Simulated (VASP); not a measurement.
# Si (a cell with a defect) in VASP: single point with PBE+D3(BJ)

Aim: the single point of Si (a cell with a defect) with PBE+D3(BJ).

Everything below comes from runs of VASP 6.6.1. Logs are shortened: lines on timing, memory, paths and dates and some standing lists are left out, and cuts for length are marked.

## (1) The cell of the first run

The cell holds a defect, 17 atoms: a = 7.679 Å, b = 7.679 Å, c = 7.679 Å, α = 60.00°, β = 60.00°, γ = 60.00°.

## (2) Single point, PBE+D3(BJ)

Input file INCAR:

```
SYSTEM = Si
ALGO     = Normal         ! electronic algorithm
EDIFF    = 1E-7           ! SCF threshold, eV
ENCUT    = 520            ! plane-wave cutoff, eV
GGA      = PE             ! functional
ISIF     = 2              ! what is computed and relaxed
ISMEAR   = 0              ! smearing method
IVDW     = 12             ! dispersion correction
LASPH    = .True.         ! aspherical terms in the spheres
LCHARG   = .False.        ! write CHGCAR
LREAL    = Auto         
LWAVE    = .False.        ! write WAVECAR
NBANDS   = 48             ! bands
NELM     = 100            ! most SCF steps
PREC     = Accurate       ! precision mode
SIGMA    = 0.05           ! smearing width, eV
```

Input file KPOINTS:

```
k-points
0
Gamma
  2 2 2
  0 0 0
```

Input file POSCAR:

```
Si
1.0
    0.0000000000      5.4300000000      5.4300000000
    5.4300000000      0.0000000000      5.4300000000
    5.4300000000      5.4300000000      0.0000000000
Si
17
Direct
    0.0130147330     -0.0018018416     -0.0089130755
    0.1266453039      0.1124718232      0.1347769797
    0.0094481584     -0.0246645488      0.5066188766
    0.1514765193      0.1143354512      0.6192083794
   -0.0182545120      0.4817440147      0.0554001842
    0.1266046041      0.6266869245      0.1347519337
    0.0093761510      0.5087772560      0.5065341621
    0.1071920810      0.6074826888      0.6778657459
    0.4983473297     -0.0014480663     -0.0099497238
    0.6441656538      0.1444930939      0.0673181400
    0.5184810313      0.0183090239      0.4453729282
    0.6155940147      0.1160663904      0.6180302947
    0.4980712707      0.5133276243     -0.0092042357
    0.6125469613      0.6268981584      0.1342928177
    0.4747921731      0.5097072744      0.5060846225
    0.6143504604      0.6511327808      0.6189090239
    0.8117615101      0.3120572744      0.5654084715
```

Potentials or basis: VASP PAW PBE potentials, release 64 (Si).

On the command line:

```bash
$ cat potpaw_PBE.64/Si/POTCAR > POTCAR
$ mpirun -np 1 vasp_std > vasp.out
```

OUTCAR:

```text
SYSTEM = Si
   EDIFF = 1E-7
   ENCUT = 520
   GGA = PE
   ISIF = 2
   ISMEAR = 0
   IVDW = 12
   LASPH = .True.
   LREAL = Auto
   NELM = 100
   PREC = Accurate
 IVDW          = 12

 ion  position               nearest neighbor table
   1  0.013  0.998  0.991-   6 2.33  10 2.33   2 2.33   4 2.33
   2  0.127  0.112  0.135-   3 2.33   5 2.33   1 2.33   9 2.33
   3  0.009  0.975  0.507-   8 2.33   2 2.33  17 2.40   4 2.47  12 2.47
   4  0.151  0.114  0.619-  11 2.33   1 2.33  17 2.40   3 2.47   7 2.48
   5  0.982  0.482  0.055-   6 2.33  14 2.33   2 2.33   8 2.37
   6  0.127  0.627  0.135-   7 2.33   5 2.33  13 2.33   1 2.33
   7  0.009  0.509  0.507-   8 2.33   6 2.33  17 2.39   4 2.48  16 2.48
   8  0.107  0.607  0.678-  15 2.33   3 2.33   7 2.33   5 2.37
   9  0.498  0.999  0.990-  10 2.33  14 2.33  12 2.33   2 2.33
  10  0.644  0.144  0.067-  13 2.33   1 2.33   9 2.33  11 2.37  17 3.15
  11  0.518  0.018  0.445-   4 2.33  16 2.33  12 2.33  10 2.37
  12  0.616  0.116  0.618-  11 2.33   9 2.33  17 2.40  15 2.47   3 2.47
  13  0.498  0.513  0.991-   6 2.33  10 2.33  14 2.33  16 2.33
  14  0.613  0.627  0.134-  15 2.33  13 2.33   5 2.33   9 2.33
  15  0.475  0.510  0.506-   8 2.33  14 2.33  17 2.40  12 2.47  16 2.47
  16  0.614  0.651  0.619-  11 2.33  13 2.33  17 2.40  15 2.47   7 2.48
  17  0.812  0.312  0.565-   7 2.39  16 2.40  12 2.40   3 2.40  15 2.40   4 2.40  10 3.15

  LATTYP: Found a face centered cubic cell.
 ALAT       =    10.8600000000

  Lattice vectors:

 A1 = (   0.0000000000,   5.4300000000,   5.4300000000)
 A2 = (   5.4300000000,   0.0000000000,   5.4300000000)
 A3 = (   5.4300000000,   5.4300000000,   0.0000000000)

Analysis of symmetry for initial positions (statically):
=====================================================================
 Subroutine PRICEL returns:
 Original cell was already a primitive cell.

 Routine SETGRP: Setting up the symmetry group for a
 face centered cubic supercell.

 Subroutine GETGRP returns: Found  1 space group operations
 (whereof  1 operations were pure point group operations)
 out of a pool of 48 trial point group operations.

The static configuration has the point symmetry C_1 .

Analysis of symmetry for dynamics (positions and initial velocities):
=====================================================================
 Subroutine PRICEL returns:
 Original cell was already a primitive cell.

 Routine SETGRP: Setting up the symmetry group for a
 face centered cubic supercell.

 Subroutine GETGRP returns: Found  1 space group operations
 (whereof  1 operations were pure point group operations)
 out of a pool of 48 trial point group operations.

The dynamic configuration has the point symmetry C_1 .

 Subroutine INISYM returns: Found  1 space group operations
 (whereof  1 operations are pure point group operations),
 and found     1 'primitive' translations

----------------------------------------------------------------------------------------

                                     Primitive cell

  volume of cell :     320.2060

  direct lattice vectors                    reciprocal lattice vectors
     0.000000000  5.430000000  5.430000000    -0.092081031  0.092081031  0.092081031
     5.430000000  0.000000000  5.430000000     0.092081031 -0.092081031  0.092081031
     5.430000000  5.430000000  0.000000000     0.092081031  0.092081031 -0.092081031

  length of vectors
     7.679179644  7.679179644  7.679179644     0.159489025  0.159489025  0.159489025

  position of ions in fractional coordinates (direct lattice)
     0.013014733  0.998198158  0.991086925
     0.126645304  0.112471823  0.134776980
     0.009448158  0.975335451  0.506618877
     0.151476519  0.114335451  0.619208379
     0.981745488  0.481744015  0.055400184
     0.126604604  0.626686924  0.134751934
[... 9 lines left out ...]
     0.614350460  0.651132781  0.618909024
     0.811761510  0.312057274  0.565408471

  ion indices of the primitive-cell ions
   primitive index   ion index
                 1           1
                 2           2
                 3           3
                 4           4
                 5           5
                 6           6
[... 9 lines left out ...]
                16          16
                17          17

----------------------------------------------------------------------------------------

 KPOINTS: k-points

Automatic generation of k-mesh.
 Grid dimensions read from file:
 generate k-points for:    2    2    2

 Generating k-lattice:

  Cartesian coordinates                     Fractional coordinates (reciprocal lattice)
    -0.046040516  0.046040516  0.046040516     0.500000000  0.000000000  0.000000000
     0.046040516 -0.046040516  0.046040516     0.000000000  0.500000000  0.000000000
     0.046040516  0.046040516 -0.046040516     0.000000000  0.000000000  0.500000000

  Length of vectors
     0.079744512  0.079744512  0.079744512

  Shift w.r.t. Gamma in fractional coordinates (k-lattice)
     0.000000000  0.000000000  0.000000000

 Subroutine IBZKPT returns following result:
 ===========================================

 Found      8 irreducible k-points:

 Following reciprocal coordinates:
            Coordinates               Weight
  0.000000  0.000000  0.000000      1.000000
  0.500000  0.000000  0.000000      1.000000
  0.000000  0.500000  0.000000      1.000000
  0.000000  0.000000  0.500000      1.000000
  0.500000  0.500000  0.500000      1.000000
  0.500000  0.500000  0.000000      1.000000
  0.000000  0.500000  0.500000      1.000000
  0.500000  0.000000  0.500000      1.000000
   k-points           NKPTS =      8   k-points in BZ     NKDIM =      8   number of bands    NBANDS=     48
   number of dos      NEDOS =    301   number of ions     NIONS =     17
   total plane-waves  NPLWV = 216000
   dimension x,y,z NGX =    60 NGY =   60 NGZ =   60
   dimension x,y,z NGXF=   120 NGYF=  120 NGZF=  120
   ions per type =              17
   NGX,Y,Z   is equivalent  to a cutoff of  12.99, 12.99, 12.99 a.u.
   NGXF,Y,Z  is equivalent  to a cutoff of  25.98, 25.98, 25.98 a.u.
 SYSTEM =  Si
   PREC   = accura    normal or accurate (medium, high low for compatibility)
   ISTART =      0    job   : 0-new  1-cont  2-samecut
   ICHARG =      2    charge: 1-file 2-atom 10-const
   ISPIN  =      1    spin polarized calculation?
   LNONCOLLINEAR =      F non collinear calculations
   LSORBIT =      F    spin-orbit coupling
   LASPH  =      T    aspherical Exc in radial PAW
   ENCUT  =  520.0 eV  38.22 Ry    6.18 a.u.  14.28 14.28 14.28*2*pi/ulx,y,z
   NELM   =    100;   NELMIN=  2; NELMDL= -5     # of ELM steps
   EDIFF  = 0.1E-06   stopping-criterion for ELM
   LREAL  =      T    real-space projection
   EDIFFG = 0.1E-05   stopping-criterion for IOM
   NSW    =      0    number of steps for IOM
   IBRION =     -1    ionic relax: 0-MD 1-quasi-New 2-CG
   NFREE  =      0    steps in history (QN), initial steepest desc. (CG)
   ISIF   =      2    stress and relaxation
   ISYM   =      2    0-nonsym 1-usesym 2-fastsym
   POTIM  = 0.5000    time-step for ionic-motion
   TEBEG  =    0.0;   TEEND  =   0.0 temperature during run
   PSTRESS=    0.0 pullay stress
   NELECT =      68.0000    total number of electrons
   NUPDOWN=      -1.0000    fix difference up-down
   EMIN   =  10.00;   EMAX   =-10.00  energy-range for DOS
   EFERMI =   0.00;   METHOD = LEGACY
   ISMEAR =     0;   SIGMA  =   0.05  broadening in eV -4-tet -1-fermi 0-gaus
   EFERMI_NEDOS =   21; number of points for ismear=-14 and -15
   IALGO  =     38    algorithm
   IMIX   =      4    mixing-type and parameters
     AMIX     =   0.40;   BMIX     =  1.00
     AMIX_MAG =   1.60;   BMIX_MAG =  1.00
  volume/ion in A,a.u.               =      18.84       127.11
  Fermi-wavevector in a.u.,A,eV,Ry     =   0.976715  1.845724 12.979587  0.953973
  Thomas-Fermi vector in A             =   2.107356
   LORBIT       =      0    0 simple, 1 ext, 2 COOP (PROOUT), +10 PAW based schemes
   GGA     = PE    functional components
   LHFCALC =     F    Hartree Fock is set to
   AEXX    =    0.0000 exact exchange contribution
   IVDW    =    12    specifies the selected vdW correction
   LEPSILON=     F    determine dielectric tensor
   LRPA    =     F    only Hartree local field effects (RPA)
 non-spin polarized calculation
 Gauss-broadening in eV      SIGMA  =   0.05
  energy-cutoff  :      520.00
  volume of cell :      320.21
 maximum number of plane-waves:      8646
 NGX is ok and might be reduce to    60
   NGX = 29   NGY = 29   NGZ = 29

 number of electron      68.0000000 magnetization

 Free energy of the ion-electron system (eV)
  ---------------------------------------------------
  ext. energy  EPLUGINS =         0.00000000
  ---------------------------------------------------
  free energy    TOTEN  =       -87.68436786 eV

  energy without entropy =      -87.67585595  energy(sigma->0) =      -87.68011191

 E-fermi :   6.7131     XC(G=0):  -9.6917

 val. band max:        6.7071788706   @ k =   0.0000   0.0000   0.5000
 cond. band min:       6.7326990033   @ k =   0.0000   0.0000   0.0000
 fundamental gap:      0.0255201326
 Fermi energy:         6.7130554756

 k-point     1 :       0.0000    0.0000    0.0000
  band No.  band energies     occupation
      1      -6.2158      2.00000
      2      -3.8864      2.00000
      3      -3.6318      2.00000
      4      -3.6292      2.00000
      5      -3.3873      2.00000
      6      -2.5306      2.00000
[... 38 lines left out ...]
     45       8.7512      0.00000
     46       8.8289      0.00000

 k-point     2 :       0.5000    0.0000    0.0000
  band No.  band energies     occupation
      1      -5.7372      2.00000
      2      -5.0021      2.00000
      3      -3.6039      2.00000
      4      -3.4370      2.00000
      5      -3.1875      2.00000
      6      -3.0214      2.00000
[... 286 lines left out ...]
 k-point     8 :       0.5000    0.0000    0.5000
  band No.  band energies     occupation
      1      -5.6074      2.00000
      2      -4.7067      2.00000
      3      -4.0647      2.00000
      4      -3.8779      2.00000
      5      -3.7945      2.00000
      6      -3.6180      2.00000
[... 38 lines left out ...]
     45      10.4161      0.00000
     46      10.4265      0.00000
 [bands above 46 left out]

------------------------ aborting loop because EDIFF is reached ----------------------------------------

 Edisp (eV)   -5.64849

 E8    (eV) :    -2.3371

  FORCE on cell =-STRESS in cart. coord.  units (eV):
  Direction    XX          YY          ZZ          XY          YZ          ZX
  --------------------------------------------------------------------------------------
  -------------------------------------------------------------------------------------
  Total       3.64374     3.60430     3.68240    -0.85780     0.86727     0.87239
  in kB      18.23175    18.03443    18.42519    -4.29208     4.33944     4.36507
  external pressure =       18.23 kB  Pullay stress =        0.00 kB

 VOLUME and BASIS-vectors are now :
 -----------------------------------------------------------------------------
  energy-cutoff  :      520.00
  volume of cell :      320.21
      direct lattice vectors                 reciprocal lattice vectors
     0.000000000  5.430000000  5.430000000    -0.092081031  0.092081031  0.092081031
     5.430000000  0.000000000  5.430000000     0.092081031 -0.092081031  0.092081031
     5.430000000  5.430000000  0.000000000     0.092081031  0.092081031 -0.092081031

 POSITION                                       TOTAL-FORCE (eV/Angst)
 -----------------------------------------------------------------------------------
     10.80182      5.45227      5.49089        -0.005618      0.007182      0.011386
      1.34256      1.41952      1.29841        -0.010513      0.007477      0.001696
      8.04701      2.80224      5.34738         0.002274      0.000183      0.005867
      3.98314      4.18482      1.44336         0.015766     -0.022352     -0.002904
      2.91669      5.63170      7.94675        -0.006853     -0.004836     -0.005642
      4.13461      1.41917      4.09037         0.010580      0.007201      0.003434
[... 9 lines left out ...]
      6.89633      6.69660      6.87157        -0.014707      0.010888      0.004643
      4.76464      7.47803      6.10234        -0.005019     -0.002254     -0.010036
 -----------------------------------------------------------------------------------
    total drift:                                0.003033      0.006397     -0.010504

  FREE ENERGIE OF THE ION-ELECTRON SYSTEM (eV)
  ---------------------------------------------------
  free  energy   TOTEN  =       -93.3328546022 eV

  energy  without entropy=      -93.3243426881  energy(sigma->0) =      -93.32859865
```

It took 2.6 min on 1 thread of AMD EPYC 9R45 (Zen 5), shared host; peak memory 0.43 GiB.

Results:

| Property | Result |
| --- | --- |
| Free energy | -93.3329 eV |
| Pressure | 1.8 GPa |
| Largest force | 0.028 eV/Å |
| Band gap on the k mesh | 0.03 eV |
| Dispersion energy per atom | -0.332 eV |

Forces in eV/Å, atoms in the order of the input:
```
Si  -0.006  0.007  0.011
Si  -0.011  0.007  0.002
Si   0.002  0.000  0.006
Si   0.016 -0.022 -0.003
Si  -0.007 -0.005 -0.006
Si   0.011  0.007  0.003
Si   0.010  0.002 -0.005
Si  -0.004 -0.008  0.005
Si  -0.002 -0.005 -0.017
Si  -0.008 -0.001 -0.005
Si   0.001  0.001  0.002
Si   0.005  0.004 -0.012
Si   0.005 -0.007  0.011
Si   0.010 -0.007  0.000
Si  -0.003  0.017  0.012
Si  -0.015  0.011  0.005
Si  -0.005 -0.002 -0.010
```

Caveat: the k points lie up to 0.50 Å⁻¹ apart.
